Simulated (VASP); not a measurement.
OSZICAR of a VASP run on TlBr (CsCl type):

### OSZICAR
```
       N       E                     dE             d eps       ncg     rms          rms(c)
DAV:   1     0.872072518893E+02    0.87207E+02   -0.85099E+03   576   0.996E+02
DAV:   2    -0.223853488391E+01   -0.89446E+02   -0.87086E+02   686   0.221E+02
DAV:   3    -0.583822115027E+01   -0.35997E+01   -0.35948E+01   614   0.406E+01
DAV:   4    -0.585806190928E+01   -0.19841E-01   -0.19840E-01   686   0.379E+00
DAV:   5    -0.585824056471E+01   -0.17866E-03   -0.17866E-03   650   0.341E-01    0.251E+00
DAV:   6    -0.571047804254E+01    0.14776E+00   -0.32323E+00   616   0.937E+00    0.228E+00
DAV:   7    -0.568852377781E+01    0.21954E-01   -0.26104E+00   578   0.840E+00    0.195E+00
DAV:   8    -0.562860102558E+01    0.59923E-01   -0.15858E+00   572   0.687E+00    0.157E+00
DAV:   9    -0.560601558903E+01    0.22585E-01   -0.11340E+00   566   0.564E+00    0.130E+00
DAV:  10    -0.558150701709E+01    0.24509E-01   -0.69954E-01   572   0.459E+00    0.104E+00
DAV:  11    -0.557039445220E+01    0.11113E-01   -0.48279E-01   566   0.373E+00    0.848E-01
DAV:  12    -0.556046124978E+01    0.99332E-02   -0.30135E-01   572   0.300E+00    0.681E-01
DAV:  13    -0.555531901826E+01    0.51422E-02   -0.20340E-01   566   0.244E+00    0.553E-01
DAV:  14    -0.555127165206E+01    0.40474E-02   -0.12781E-01   566   0.195E+00    0.442E-01
DAV:  15    -0.554901470339E+01    0.22569E-02   -0.85324E-02   566   0.159E+00    0.362E-01
DAV:  16    -0.554736843806E+01    0.16463E-02   -0.54552E-02   566   0.128E+00    0.288E-01
DAV:  17    -0.554637106456E+01    0.99737E-03   -0.35845E-02   566   0.103E+00    0.235E-01
DAV:  18    -0.554569373019E+01    0.67733E-03   -0.22988E-02   566   0.828E-01    0.188E-01
DAV:  19    -0.554526328589E+01    0.43044E-03   -0.15114E-02   566   0.673E-01    0.152E-01
DAV:  20    -0.554498252725E+01    0.28076E-03   -0.96593E-03   578   0.536E-01    0.121E-01
DAV:  21    -0.554479810169E+01    0.18443E-03   -0.63212E-03   566   0.436E-01    0.986E-02
DAV:  22    -0.554468282949E+01    0.11527E-03   -0.40603E-03   566   0.348E-01    0.785E-02
DAV:  23    -0.554460294848E+01    0.79881E-04   -0.26342E-03   572   0.282E-01    0.637E-02
DAV:  24    -0.554455646661E+01    0.46482E-04   -0.16965E-03   566   0.226E-01    0.510E-02
DAV:  25    -0.554452203846E+01    0.34428E-04   -0.11034E-03   566   0.183E-01    0.411E-02
DAV:  26    -0.554450331728E+01    0.18721E-04   -0.70640E-04   566   0.146E-01    0.329E-02
DAV:  27    -0.554448837789E+01    0.14939E-04   -0.45981E-04   566   0.118E-01    0.266E-02
DAV:  28    -0.554448105168E+01    0.73262E-05   -0.29540E-04   566   0.943E-02    0.212E-02
DAV:  29    -0.554447438433E+01    0.66674E-05   -0.19094E-04   566   0.762E-02    0.172E-02
DAV:  30    -0.554447165943E+01    0.27249E-05   -0.12286E-04   566   0.610E-02    0.137E-02
DAV:  31    -0.554446863031E+01    0.30291E-05   -0.79322E-05   566   0.492E-02    0.110E-02
DAV:  32    -0.554446769610E+01    0.93421E-06   -0.50937E-05   566   0.393E-02    0.883E-03
DAV:  33    -0.554446627289E+01    0.14232E-05   -0.32930E-05   566   0.317E-02    0.709E-03
DAV:  34    -0.554446601250E+01    0.26039E-06   -0.21071E-05   566   0.253E-02    0.567E-03
DAV:  35    -0.554446531626E+01    0.69624E-06   -0.13602E-05   572   0.204E-02    0.456E-03
DAV:  36    -0.554446529160E+01    0.24659E-07   -0.87099E-06   566   0.162E-02
   1 F= -.55444653E+01 E0= -.55444653E+01  d E =-.544720E-11
```

Which electronic solver shows in the log?

It is blocked Davidson (ALGO = Normal, or the opening steps of other solvers). The INCAR had ALGO = Normal.

Can the final energy be trusted as converged?

The calculation finished and met its thresholds. It stopped with EDIFF = 1E-6, NELM = 100 (PBE GGA, plane waves, VASP's PBE PAW potentials (set 64)).

The compound is TlBr in the CsCl type structure. The cell was not relaxed at this level. The run is one of a series of settings (AMIX = 1.0, BMIX = 1.0, IMIX = 1 against the base run), some of them coarse on purpose.
